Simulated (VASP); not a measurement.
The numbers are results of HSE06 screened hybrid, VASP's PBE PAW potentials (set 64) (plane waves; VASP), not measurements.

Input for VASP

POSCAR:
```
LiZn35O36
1
    4.9323206973    -8.5430314063     0.0000000000
    4.9323206973     8.5430314063     0.0000000000
    0.0000000000     0.0000000000    10.5847754337
Zn O Li
35 36 1
Direct
  0.2225174376   0.1117280938   0.2514046174
  0.1114090363   0.2228225548   0.0007595887
  0.2226918943   0.1120541521   0.7497321598
  0.1138520406   0.2267423603   0.4995458308
  0.2241386650   0.4453832949   0.2548353252
  0.1113917265   0.5552478114   0.0007378717
  0.2265338507   0.4466218570   0.7480381785
  0.1136165944   0.5536907626   0.4995415375
  0.2226160583   0.7774755540   0.2514183303
  0.1111139277   0.8888775353   0.0009487081
  0.2228002432   0.7773624239   0.7497370999
  0.1111041515   0.8886796745   0.5008922528
  0.5550008920   0.1107629189   0.2519805892
  0.4448142159   0.2229073832   0.0008408053
  0.5550742150   0.1109158065   0.7499346976
  0.4460738487   0.2267499478   0.4996404698
  0.5543495662   0.4454255354   0.2551839597
  0.4446110096   0.5557344556   0.9992878461
  0.5534231623   0.4467556996   0.7478522163
  0.5545346089   0.7755102532   0.2554621177
  0.4447998092   0.8885495945   0.0011127599
  0.5535401413   0.7735468922   0.7479780222
  0.4462556272   0.8857215506   0.4997911637
  0.8891056919   0.1107889061   0.2519858099
  0.7777733334   0.2222434937   0.0009375506
  0.8893600493   0.1111095148   0.7499457194
  0.7777445430   0.2221906254   0.4997210475
  0.8891099407   0.4450171323   0.2519818740
  0.7771066439   0.5552219977   0.0009333051
  0.8891944280   0.4449969630   0.7498054896
  0.7721717067   0.5536495712   0.4995642382
  0.8882584869   0.7774545461   0.2514313797
  0.7771360883   0.8885733827   0.0010709175
  0.8879821359   0.7772402024   0.7497791167
  0.7728335935   0.8854540468   0.4998250952
  0.2218474502   0.1104467370   0.4405477942
  0.1110294747   0.2220600213   0.1897639607
  0.2221230170   0.1108752198   0.9398909738
  0.1109243871   0.2221448810   0.6903722402
  0.2216651326   0.4442680595   0.4401377952
  0.1110456652   0.5556852881   0.1897876530
  0.2215241144   0.4440771398   0.9396331148
  0.1108062799   0.5554623605   0.6903607500
  0.2220789496   0.7779219132   0.4405396644
  0.1111046227   0.8888353861   0.1903883630
  0.2222213433   0.7779277064   0.9399309135
  0.1111687643   0.8888932646   0.6908183630
  0.5547546190   0.1105657036   0.4408902151
  0.4444083390   0.2221867709   0.1898981652
  0.5556065060   0.1110759402   0.9400976439
  0.4445438970   0.2220648841   0.6904226029
  0.5545818809   0.4442876666   0.4404893592
  0.4444522684   0.5556313636   0.1880607973
  0.5559382149   0.4441017448   0.9395077235
  0.4443929350   0.5556555204   0.6908698864
  0.5553976490   0.7772627235   0.4407296772
  0.4445007441   0.8887176257   0.1901037850
  0.5560197003   0.7786294774   0.9395809593
  0.4445722651   0.8892566978   0.6904191218
  0.8889275584   0.1104171867   0.4408935551
  0.7777723967   0.2222535509   0.1903084591
  0.8888346473   0.1111054466   0.9400781381
  0.7778415942   0.2223238051   0.6901953997
  0.8887730324   0.4451850875   0.4409026600
  0.7776512516   0.5555628410   0.1899446476
  0.8888299145   0.4443755487   0.9399495277
  0.7779894145   0.5554223966   0.6902982753
  0.8893069776   0.7778025707   0.4405453965
  0.7776274948   0.8887454180   0.1900621417
  0.8890883902   0.7778852540   0.9399925378
  0.7781722047   0.8893539365   0.6905239937
  0.4434095394   0.5549303674   0.5000780535
```

**INCAR**
```
AEXX = 0.25
ALGO = Normal
EDIFF = 1E-5
ENCUT = 400
GGA = PE
HFSCREEN = 0.2
ISIF = 0
ISMEAR = 0
ISYM = 0
LASPH = .TRUE.
LCHARG = .FALSE.
LHFCALC = .TRUE.
LMAXMIX = 4
LREAL = Auto
LWAVE = .FALSE.
NELECT = 638.0
NELM = 50
NELMIN = 4
PREC = Normal
PRECFOCK = Fast
SIGMA = 0.05
SYSTEM = LiZn35O36
```

KPOINTS:
```
Regular mesh
0
G
 1 1 1
0 0 0
```

POTCAR, in this order: Zn O Li (PBE.64 set). Program: vasp_gam. Read from the step before: WAVECAR.

What VASP printed:

File OSZICAR:
```
       N       E                     dE             d eps       ncg     rms          rms(c)
DAV:   1    -0.408741822850E+03   -0.40874E+03   -0.23568E+01   948   0.429E+01    0.102E+01
DAV:   2    -0.408595154852E+03    0.14667E+00   -0.11410E+01   936   0.141E+01    0.343E+00
DAV:   3    -0.408625060065E+03   -0.29905E-01   -0.94334E-01   987   0.414E+00    0.192E+00
DAV:   4    -0.408628155360E+03   -0.30953E-02   -0.13816E-01   861   0.972E-01    0.110E+00
DAV:   5    -0.408623396634E+03    0.47587E-02   -0.67104E-03   969   0.368E-01    0.652E-01
DAV:   6    -0.408621474903E+03    0.19217E-02   -0.13017E-03  1104   0.187E-01    0.387E-01
DAV:   7    -0.408620961871E+03    0.51303E-03   -0.10517E-03   879   0.886E-02    0.233E-01
DAV:   8    -0.408620796073E+03    0.16580E-03   -0.16365E-04   861   0.497E-02    0.135E-01
DAV:   9    -0.408620738756E+03    0.57317E-04   -0.72902E-05   870   0.341E-02    0.801E-02
DAV:  10    -0.408620717713E+03    0.21043E-04   -0.23608E-05   591   0.284E-02    0.479E-02
DAV:  11    -0.408620709696E+03    0.80172E-05   -0.19700E-05   537   0.201E-02
   1 F= -.40862071E+03 E0= -.40862071E+03  d E =-.489774E-15
```

### OUTCAR
```
------------------------ aborting loop because EDIFF is reached ----------------------------------------
  volume of cell :      892.02
      direct lattice vectors                 reciprocal lattice vectors
     4.932320697 -8.543031406  0.000000000     0.101372159 -0.058527234  0.000000000
     4.932320697  8.543031406  0.000000000     0.101372159  0.058527234  0.000000000
     0.000000000  0.000000000 10.584775434     0.000000000  0.000000000  0.094475316
  FREE ENERGIE OF THE ION-ELECTRON SYSTEM (eV)
  ---------------------------------------------------
  free  energy   TOTEN  =      -408.6207096958 eV

  energy  without entropy=     -408.6207096958  energy(sigma->0) =     -408.62070970

  exchange ACFDT corr.  =         0.00000000  see jH, gK, PRB 81, 115126
```
(Selected blocks of OUTCAR.)

OUTCAR:
```
 val. band max:       -0.4086309065   @ k =   0.0000   0.0000   0.0000

 cond. band min:       2.0850506357   @ k =   0.0000   0.0000   0.0000


 Fermi energy:        -0.1247129563

 k-point     1 :       0.0000    0.0000    0.0000
  band No.  band energies     occupation
      1     -19.5937      2.00000
      2     -19.2683      2.00000
      3     -19.2333      2.00000
      4     -19.1964      2.00000
      5     -19.1700      2.00000
      6     -19.1695      2.00000
      7     -19.1310      2.00000
      8     -19.1302      2.00000
      9     -19.0783      2.00000
     10     -19.0074      2.00000
     11     -18.9681      2.00000
     12     -18.9654      2.00000
     13     -18.9644      2.00000
     14     -18.9499      2.00000
     15     -18.9495      2.00000
     16     -18.9479      2.00000
     17     -18.9465      2.00000
     18     -18.9136      2.00000
     19     -18.8920      2.00000
     20     -18.8910      2.00000
     21     -18.8907      2.00000
     22     -18.8411      2.00000
     23     -18.8362      2.00000
     24     -18.8357      2.00000
     25     -18.8140      2.00000
     26     -18.7820      2.00000
     27     -18.7781      2.00000
     28     -18.7710      2.00000
     29     -18.7566      2.00000
     30     -18.7558      2.00000
     31     -18.7407      2.00000
     32     -18.7400      2.00000
     33     -18.3310      2.00000
     34     -18.2557      2.00000
     35     -18.2507      2.00000
     36     -18.2395      2.00000
     37      -7.0910      2.00000
     38      -7.0891      2.00000
     39      -7.0884      2.00000
     40      -7.0752      2.00000
     41      -7.0735      2.00000
     42      -7.0733      2.00000
     43      -7.0684      2.00000
     44      -7.0474      2.00000
     45      -7.0470      2.00000
     46      -7.0353      2.00000
     47      -7.0350      2.00000
     48      -7.0269      2.00000
     49      -6.9984      2.00000
     50      -6.9983      2.00000
     51      -6.9948      2.00000
...
```

The cell is charged, with a uniform compensating background. The supercell is sampled at Γ alone, which is coarse: total energies, pressure and levels can be off, energies of defects by several tenths of an eV.

The cell is a supercell with a defect, built from ZnO (wurtzite): Li_Zn, charge -1. The cell's shape comes from a PBE relaxation. The run is not spin-polarised, so no state with unpaired spins was tried.
